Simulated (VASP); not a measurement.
# BN: G0W0 gap of a sheet against vacuum, part 4 of 5

How does the G0W0 gap of a single sheet of BN depend on the vacuum between its repeats?

VASP 6.6.1, plane waves and PAW; the level of theory is named at each step.

So far, quasiparticle gap on the mesh (eV): step 5 (G0W0, box 8 Å, bands in the sums 80) 5.59; step 8 (G0W0, box 9.5 Å, bands in the sums 96, height 9.5) 5.81. Also gap on the k-mesh (eV): step 4 (empty bands, box 8 Å) 4.19; step 6 (ground state with more vacuum, box 9.5 Å, height 9.5) 4.32.

### 9. Ground state with more vacuum, box 11 Å, height 11

This step: PBE; plane waves and PAW (B_GW, N_GW) (VASP 6.6.1).

The cell is made 11 Å high around the same sheet, and the chain is run again; the band count grows with the volume, so that the sums reach the same energy.

File INCAR:

```
SYSTEM = BN
PREC = Accurate
ENCUT = 450
EDIFF = 1E-08
NELM = 100
ISMEAR = 0
SIGMA = 0.01
LREAL = .FALSE.
ALGO = Normal
GGA = PE
NBANDS = 10
LORBIT = 11
LWAVE = .TRUE.
LCHARG = .FALSE.
KPAR = 8
```

File POSCAR:

```
BN
1.0
    2.3793424431      0.0000000000      0.0000000000
   -1.1896712215      2.0605710000      0.0000000000
    0.0000000000      0.0000000000     11.0000000000
B N
1 1
Direct
    0.3333333333      0.6666666667      0.4999708129
    0.6666666667      0.3333333333      0.5000291871
```

File KPOINTS:

```
Automatic mesh
0
Gamma
9 9 1
0 0 0
```

Potentials, in the order of the species: B_GW and N_GW (PBE family, release 64).

On the command line:

```sh
mpirun -np 8 vasp_std
```

Output:

```text
[... set-up lines as in an earlier step ...]
 entering main loop
       N       E                     dE             d eps       ncg     rms          rms(c)
DAV:   1     0.483342001285E+02    0.48334E+02   -0.37212E+03   264   0.577E+02
DAV:   2    -0.164302504012E+02   -0.64764E+02   -0.56975E+02   308   0.187E+02
DAV:   3    -0.197662649928E+02   -0.33360E+01   -0.33282E+01   366   0.475E+01
DAV:   4    -0.197873237192E+02   -0.21059E-01   -0.21054E-01   356   0.375E+00
[...]
DAV:  18    -0.172187349793E+02   -0.33283E-06   -0.22076E-08   276   0.119E-03    0.651E-05
DAV:  19    -0.172187350025E+02   -0.23246E-07   -0.70814E-10   308   0.190E-04    0.265E-05
DAV:  20    -0.172187350083E+02   -0.57784E-08   -0.35081E-10   286   0.145E-04
   1 F= -.17218735E+02 E0= -.17218735E+02  d E =-.589261E-20
 writing wavefunctions
```

Run time: 1.6 s. Hardware: 8 MPI ranks of Intel Xeon 6975P-C (Granite Rapids), shared host; peak memory 1.2 GiB.

OUTCAR, selected parts (step 9):

```text
  Total        7.0127587      7.0127587     -0.3163008      0.0000000      0.0000000      0.0000000
  in kB      208.3350098    208.3350098     -9.3966642      0.0000000      0.0000000      0.0000000
  external PRESSURE =     135.7577851 kB  Pullay stress =       0.0000000 kB

 POSITION                                       TOTAL-FORCE (eV/Angst)
 -----------------------------------------------------------------------------------
     -0.00000      1.37371      5.49968         0.000000     -0.000000      0.008162
      1.18967      0.68686      5.50032        -0.000000      0.000000     -0.008162
 -----------------------------------------------------------------------------------
    total drift:                               -0.000002      0.000001      0.000004

  FREE ENERGIE OF THE ION-ELECTRON SYSTEM (eV)
  ---------------------------------------------------
  free  energy   TOTEN  =       -17.2187350083 eV

  energy  without entropy=      -17.2187350083  energy(sigma->0) =      -17.21873501

[... 1 part as in an earlier step ...]

[... 2 further parts left out ...]
[key lines of the parts left out:]
E-fermi :  -2.9129
```

### 10. Empty bands, box 11 Å, height 11

The empty bands are made again, for the run that follows.

File INCAR:

```
SYSTEM = BN
PREC = Accurate
ENCUT = 450
ISMEAR = 0
SIGMA = 0.01
LREAL = .FALSE.
GGA = PE
NBANDS = 112
ALGO = Exact
NELM = 1
LWAVE = .TRUE.
LCHARG = .FALSE.
LOPTICS = .TRUE.
NEDOS = 1000
CSHIFT = 0.1
```

POSCAR is that of step 9.

KPOINTS is that of step 9.

On the command line:

```sh
mpirun -np 8 vasp_std
```

Output:

```text
[banner, memory and clock lines left out]
running    8 mpi-ranks, on    1 nodes
[...]
[... a notice as in an earlier step ...]

 LDA part: xc-table for (Slater+PW92), standard interpolation
 found WAVECAR, reading the header
  number of bands has changed, file:    10 present:   112
  trying to continue reading WAVECAR, but it might fail
 POSCAR, INCAR and KPOINTS ok, starting setup
[...]
reading WAVECAR
 random initialization beyond band           10
 the WAVECAR file was read successfully
 initial charge from wavefunction
 entering main loop
       N       E                     dE             d eps       ncg     rms          rms(c)
DIA:   1    -0.172187350089E+02   -0.17219E+02    0.00000E+00     0   0.000E+00
   1 F= -.17218735E+02 E0= -.17218735E+02  d E =-.359788E-70
 writing wavefunctions
 optical routines
 imaginary and real dielectric function
 recalculating local potential from charge density
 direction            1
 direction            2
 direction            3
```

It took 4.8 s on 8 MPI ranks; peak memory 1.4 GiB; 34 s of CPU time.

OUTCAR, selected parts (step 10):

```text
  Total        7.0128066      7.0128066     -0.3161868      0.0000000      0.0000000     -0.0000000
  in kB      208.3364333    208.3364333     -9.3932753      0.0000000      0.0000000     -0.0000000
  external PRESSURE =     135.7598638 kB  Pullay stress =       0.0000000 kB

 POSITION                                       TOTAL-FORCE (eV/Angst)
 -----------------------------------------------------------------------------------
     -0.00000      1.37371      5.49968         0.000000     -0.000000      0.008157
      1.18967      0.68686      5.50032         0.000000      0.000000     -0.008157
 -----------------------------------------------------------------------------------
    total drift:                               -0.000002      0.000001      0.000008

  FREE ENERGIE OF THE ION-ELECTRON SYSTEM (eV)
  ---------------------------------------------------
  free  energy   TOTEN  =       -17.2187350089 eV

  energy  without entropy=      -17.2187350089  energy(sigma->0) =      -17.21873501

[... 1 part as in an earlier step ...]

[... 2 further parts left out ...]
[key lines of the parts left out:]
E-fermi :  -2.8504
```

WAVECAR now holds 112 bands for 8 electrons.

### 11. G0W0, box 11 Å, bands in the sums 112, height 11

This step: G0W0 on PBE; plane waves and PAW (B_GW, N_GW) (VASP 6.6.1).

File INCAR:

```
SYSTEM = BN
PREC = Accurate
ENCUT = 450
ISMEAR = 0
SIGMA = 0.01
LREAL = .FALSE.
GGA = PE
NBANDS = 112
ALGO = EVGW0
NELMGW = 1
ENCUTGW = 90
NOMEGA = 48
PRECFOCK = Fast
NBANDSGW = 16
LWAVE = .FALSE.
LCHARG = .FALSE.
```

POSCAR is that of step 10.

KPOINTS is that of step 10.

On the command line:

```sh
mpirun -np 8 vasp_std
```

Output:

```text
[banner, memory and clock lines left out]
running    8 mpi-ranks, on    1 nodes
[...]
[... a notice as in an earlier step ...]

 [... a notice as in an earlier step ...]

 LDA part: xc-table for (Slater+PW92), standard interpolation
 found WAVECAR, reading the header
 POSCAR, INCAR and KPOINTS ok, starting setup
[...]
reading WAVECAR
 the WAVECAR file was read successfully
 initial charge from wavefunction
 available memory per node:     36.21 GB, setting MAXMEM to     37082

 The Fermi energy was updated, please check that it is located mid-gap
 values below the HOMO (VB) or above the LUMO (CB) will cause erroneous energies
 E-fermi :  -0.7747

 calculate exact exchange contribution
 the WAVEDER file was read successfully
energies w=
    0.000    0.000    0.772    0.000    1.541    0.000    2.303    0.000
    3.058    0.000    3.801    0.000    4.532    0.000    5.250    0.000
    5.955    0.000    6.646    0.000    7.325    0.000    7.994    0.000
[...]
total number of BLAS operations        157.26 Gflops
NQ=   8    0.3333    0.1111    0.0000,
|.........|.........|.........|.........|.........|.........|.........|.........
 performed       2179000 updates of chi_q(r,r)
 total number of BLAS operations        189.03 Gflops
NQ=   9    0.4444    0.1111    0.0000,
|.........|.........|.........|.........|.........|.........|.........|.........
 performed       2474000 updates of chi_q(r,r)
 total number of BLAS operations        218.72 Gflops
NQ=  10    0.2222    0.2222    0.0000,
|.........|.........|.........|.........|.........|.........|.........|.........
 performed       2769000 updates of chi_q(r,r)
 total number of BLAS operations        245.30 Gflops
NQ=  11    0.3333    0.2222    0.0000,
|.........|.........|.........|.........|.........|.........|.........|.........
 performed       3129000 updates of chi_q(r,r)
 total number of BLAS operations        276.48 Gflops
NQ=  12    0.3333    0.3333    0.0000,
|.........|.........|.........|.........|.........|.........|.........|.........
 performed       3281000 updates of chi_q(r,r)
 total number of BLAS operations        290.70 Gflops
 resolving degeneracies of screened two electron integrals

 calculate QP shifts <psi_nk| G(iteration)W_0 |psi_nk>: iteration 1
 entering main loop
```

Run time: 10 s. Hardware: 8 MPI ranks; peak memory 1.3 GiB; 78 s of CPU time.

Parts of OUTCAR (step 11):

```text
 QP shifts <psi_nk| G(iteration)W_0 |psi_nk>: iteration 1
 for sc-GW calculations column KS-energies equals QP-energies in previous step
 and V_xc(KS)=  KS-energies - (<T + V_ion + V_H > + <T+V_H+V_ion>^1  + <V_x>^1)
 k-point   1 :       0.0000    0.0000    0.0000
  band No.  KS-energies  QP-energies   sigma(KS)   V_xc(KS)     V^pw_x(r,r')   Z            occupation Imag(sigma)
      1     -21.5945     -23.7504     -19.4706     -16.4361     -27.4111       0.7105       2.0000       1.1549
      2      -9.0686     -10.7722     -15.6469     -13.3294     -19.1341       0.7351       2.0000       0.2293
      3      -4.1001      -5.3168     -20.2508     -18.7418     -23.3900       0.8063       2.0000       0.0878
      4      -4.1001      -5.3168     -20.2508     -18.7418     -23.3900       0.8063       2.0000       0.0878
      5       1.4250       1.8819      -2.7118      -3.2190      -1.0422       0.9008       0.0000      -0.0497
      6       2.7956       3.2732      -2.3023      -2.8287      -0.8880       0.9071       0.0000      -0.0451
      7       3.7192       3.7624      -2.0199      -2.0669      -0.7783       0.9197       0.0000      -0.0399
      8       7.3719       7.9250      -3.4911      -4.1162      -1.7078       0.8848       0.0000      -0.0680
    ...

[... 1 part as in an earlier step ...]

[... 2 further parts left out ...]
[key lines of the parts left out:]
E-fermi :  -0.7747
```

The gap is now 5.954 eV, +364 meV against the lowest cell. Of the change against the lowest cell, +213 meV is already in the starting gap. The sheet keeps a typed, unrelaxed lattice constant, and the Coulomb interaction between its repeats isn't cut.

### 12. Ground state with more vacuum, box 15 Å, height 15

This step: PBE; plane waves and PAW (B_GW, N_GW) (VASP 6.6.1).

The cell is made 15 Å high around the same sheet, and the chain is run again; the band count grows with the volume, so that the sums reach the same energy.

File INCAR:

```
SYSTEM = BN
PREC = Accurate
ENCUT = 450
EDIFF = 1E-08
NELM = 100
ISMEAR = 0
SIGMA = 0.01
LREAL = .FALSE.
ALGO = Normal
GGA = PE
NBANDS = 10
LORBIT = 11
LWAVE = .TRUE.
LCHARG = .FALSE.
KPAR = 8
```

File POSCAR:

```
BN
1.0
    2.3793424431      0.0000000000      0.0000000000
   -1.1896712215      2.0605710000      0.0000000000
    0.0000000000      0.0000000000     15.0000000000
B N
1 1
Direct
    0.3333333333      0.6666666667      0.4999785961
    0.6666666667      0.3333333333      0.5000214039
```

KPOINTS is that of step 11.

On the command line:

```sh
mpirun -np 8 vasp_std
```

Output:

```text
[... set-up lines as in an earlier step ...]
 entering main loop
       N       E                     dE             d eps       ncg     rms          rms(c)
DAV:   1     0.558053394519E+02    0.55805E+02   -0.33530E+03   248   0.532E+02
DAV:   2    -0.152160439597E+02   -0.71021E+02   -0.63000E+02   330   0.181E+02
DAV:   3    -0.197334900509E+02   -0.45174E+01   -0.45109E+01   326   0.533E+01
DAV:   4    -0.197877398716E+02   -0.54250E-01   -0.54233E-01   416   0.632E+00
[...]
DAV:  20    -0.172190983724E+02   -0.28330E-06   -0.44791E-09   264   0.477E-04    0.140E-05
DAV:  21    -0.172190983903E+02   -0.17853E-07   -0.83748E-11   334   0.725E-05    0.567E-06
DAV:  22    -0.172190983936E+02   -0.33247E-08   -0.12602E-11   278   0.307E-05
   1 F= -.17219098E+02 E0= -.17219098E+02  d E =-.464227E-35
 writing wavefunctions
```

Run time: 2.2 s. Hardware: 8 MPI ranks; peak memory 1.3 GiB.

From OUTCAR (step 12):

```text
  Total        7.0141117      7.0141117     -0.3110816      0.0000000      0.0000000     -0.0000000
  in kB      152.8084826    152.8084826     -6.7771810      0.0000000      0.0000000     -0.0000000
  external PRESSURE =      99.6132614 kB  Pullay stress =       0.0000000 kB

 POSITION                                       TOTAL-FORCE (eV/Angst)
 -----------------------------------------------------------------------------------
     -0.00000      1.37371      7.49968         0.000000     -0.000000      0.008209
      1.18967      0.68686      7.50032        -0.000000      0.000000     -0.008209
 -----------------------------------------------------------------------------------
    total drift:                               -0.000002      0.000001      0.000003

  FREE ENERGIE OF THE ION-ELECTRON SYSTEM (eV)
  ---------------------------------------------------
  free  energy   TOTEN  =       -17.2190983936 eV

  energy  without entropy=      -17.2190983936  energy(sigma->0) =      -17.21909839

[... 1 part as in an earlier step ...]

[... 2 further parts left out ...]
[key lines of the parts left out:]
E-fermi :  -3.5804
```

### 13. Empty bands, box 15 Å, height 15

The empty bands are made again, for the run that follows.

File INCAR:

```
SYSTEM = BN
PREC = Accurate
ENCUT = 450
ISMEAR = 0
SIGMA = 0.01
LREAL = .FALSE.
GGA = PE
NBANDS = 144
ALGO = Exact
NELM = 1
LWAVE = .TRUE.
LCHARG = .FALSE.
LOPTICS = .TRUE.
NEDOS = 1000
CSHIFT = 0.1
```

POSCAR is that of step 12.

KPOINTS is that of step 12.

On the command line:

```sh
mpirun -np 8 vasp_std
```

Output:

```text
[banner, memory and clock lines left out]
running    8 mpi-ranks, on    1 nodes
[...]
[... a notice as in an earlier step ...]

 LDA part: xc-table for (Slater+PW92), standard interpolation
 found WAVECAR, reading the header
  number of bands has changed, file:    10 present:   144
  trying to continue reading WAVECAR, but it might fail
 POSCAR, INCAR and KPOINTS ok, starting setup
[...]
reading WAVECAR
 random initialization beyond band           10
 the WAVECAR file was read successfully
 initial charge from wavefunction
 entering main loop
       N       E                     dE             d eps       ncg     rms          rms(c)
DIA:   1    -0.172190983940E+02   -0.17219E+02    0.00000E+00     0   0.000E+00
   1 F= -.17219098E+02 E0= -.17219098E+02  d E =-.819231E-25
 writing wavefunctions
 optical routines
 imaginary and real dielectric function
 recalculating local potential from charge density
 direction            1
 direction            2
 direction            3
```

Wall time 9.2 s (8 MPI ranks); peak memory 1.8 GiB.

Parts of OUTCAR (step 13):

```text
  Total        7.0141194      7.0141194     -0.3110616      0.0000000      0.0000000     -0.0000000
  in kB      152.8086524    152.8086524     -6.7767446      0.0000000      0.0000000     -0.0000000
  external PRESSURE =      99.6135201 kB  Pullay stress =       0.0000000 kB

 POSITION                                       TOTAL-FORCE (eV/Angst)
 -----------------------------------------------------------------------------------
     -0.00000      1.37371      7.49968        -0.000000      0.000000      0.008209
      1.18967      0.68686      7.50032         0.000000     -0.000000     -0.008209
 -----------------------------------------------------------------------------------
    total drift:                               -0.000002      0.000001      0.000004

  FREE ENERGIE OF THE ION-ELECTRON SYSTEM (eV)
  ---------------------------------------------------
  free  energy   TOTEN  =       -17.2190983940 eV

  energy  without entropy=      -17.2190983940  energy(sigma->0) =      -17.21909839

[... 1 part as in an earlier step ...]

[... 2 further parts left out ...]
[key lines of the parts left out:]
E-fermi :  -3.5956
```

WAVECAR now holds 144 bands for 8 electrons.

### 14. G0W0, box 15 Å, bands in the sums 144, height 15

This step: G0W0 on PBE; plane waves and PAW (B_GW, N_GW) (VASP 6.6.1).

File INCAR:

```
SYSTEM = BN
PREC = Accurate
ENCUT = 450
ISMEAR = 0
SIGMA = 0.01
LREAL = .FALSE.
GGA = PE
NBANDS = 144
ALGO = EVGW0
NELMGW = 1
ENCUTGW = 90
NOMEGA = 48
PRECFOCK = Fast
NBANDSGW = 16
LWAVE = .FALSE.
LCHARG = .FALSE.
```

POSCAR is that of step 13.

KPOINTS is that of step 13.

On the command line:

```sh
mpirun -np 8 vasp_std
```

Output:

```text
[banner, memory and clock lines left out]
running    8 mpi-ranks, on    1 nodes
[...]
[... a notice as in an earlier step ...]

 [... a notice as in an earlier step ...]

 LDA part: xc-table for (Slater+PW92), standard interpolation
 found WAVECAR, reading the header
 POSCAR, INCAR and KPOINTS ok, starting setup
[...]
reading WAVECAR
 the WAVECAR file was read successfully
 initial charge from wavefunction
 available memory per node:     36.98 GB, setting MAXMEM to     37862

 The Fermi energy was updated, please check that it is located mid-gap
 values below the HOMO (VB) or above the LUMO (CB) will cause erroneous energies
 E-fermi :  -1.4313

 calculate exact exchange contribution
 the WAVEDER file was read successfully
energies w=
    0.000    0.000    0.652    0.000    1.302    0.000    1.946    0.000
    2.584    0.000    3.212    0.000    3.830    0.000    4.436    0.000
    5.032    0.000    5.616    0.000    6.190    0.000    6.755    0.000
[...]
total number of BLAS operations        363.43 Gflops
NQ=   8    0.3333    0.1111    0.0000,
|.........|.........|.........|.........|.........|.........|.........|.........
 performed       2809000 updates of chi_q(r,r)
 total number of BLAS operations        441.47 Gflops
NQ=   9    0.4444    0.1111    0.0000,
|.........|.........|.........|.........|.........|.........|.........|.........
 performed       3190000 updates of chi_q(r,r)
 total number of BLAS operations        508.24 Gflops
NQ=  10    0.2222    0.2222    0.0000,
|.........|.........|.........|.........|.........|.........|.........|.........
 performed       3571000 updates of chi_q(r,r)
 total number of BLAS operations        571.45 Gflops
NQ=  11    0.3333    0.2222    0.0000,
|.........|.........|.........|.........|.........|.........|.........|.........
 performed       4034000 updates of chi_q(r,r)
 total number of BLAS operations        650.57 Gflops
NQ=  12    0.3333    0.3333    0.0000,
|.........|.........|.........|.........|.........|.........|.........|.........
 performed       4230000 updates of chi_q(r,r)
 total number of BLAS operations        685.98 Gflops
 resolving degeneracies of screened two electron integrals

 calculate QP shifts <psi_nk| G(iteration)W_0 |psi_nk>: iteration 1
 entering main loop
```

It took 15 s on 8 MPI ranks; peak memory 1.5 GiB.

From OUTCAR (step 14):

```text
 QP shifts <psi_nk| G(iteration)W_0 |psi_nk>: iteration 1
 for sc-GW calculations column KS-energies equals QP-energies in previous step
 and V_xc(KS)=  KS-energies - (<T + V_ion + V_H > + <T+V_H+V_ion>^1  + <V_x>^1)
 k-point   1 :       0.0000    0.0000    0.0000
  band No.  KS-energies  QP-energies   sigma(KS)   V_xc(KS)     V^pw_x(r,r')   Z            occupation Imag(sigma)
      1     -22.2859     -24.4897     -19.5377     -16.4360     -27.4100       0.7105       2.0000       1.1092
      2      -9.7597     -11.5327     -15.7299     -13.3292     -19.1261       0.7385       2.0000       0.1868
      3      -4.7921      -6.0821     -20.3314     -18.7417     -23.3984       0.8115       2.0000       0.0680
      4      -4.7921      -6.0821     -20.3314     -18.7417     -23.3984       0.8115       2.0000       0.0680
      5       0.8029       1.3632      -2.7650      -3.3842      -1.1210       0.9048       0.0000      -0.0406
      6       1.7789       2.1060      -1.7135      -2.0669      -0.6091       0.9256       0.0000      -0.0297
      7       2.2753       2.1511      -0.9800      -0.8492      -0.2887       0.9493       0.0000      -0.0207
      8       4.1169       4.3092      -1.7458      -1.9529      -0.7170       0.9287       0.0000      -0.0298
    ...

[... 1 part as in an earlier step ...]

[... 2 further parts left out ...]
[key lines of the parts left out:]
E-fermi :  -1.4313
```

The gap is now 6.209 eV, +619 meV against the lowest cell. Of the change against the lowest cell, +282 meV is already in the starting gap. The sheet keeps a typed, unrelaxed lattice constant, and the Coulomb interaction between its repeats isn't cut.

(Continued in part 5 of 5.)

[Lines on the potential files, build, host, timing and source positions are cut from VASP's logs without a mark.]

[Logs are printed without paths, hosts, clocks, repeated set-up lines and the standing remarks that a program may print on its own settings, such as how far it seeks lower states.]

[Hosts, paths, dates, database ids (printed as entryN), source tags and the programs' standing remarks are cut or masked in the printed files.]

[Pressures printed for these runs are not shown converged in the cutoff: they can be off by several GPa and have the wrong sign.]

[In band tables of VASP the shares of atoms and orbitals are scaled to a sum of 1 inside the atoms' spheres.]
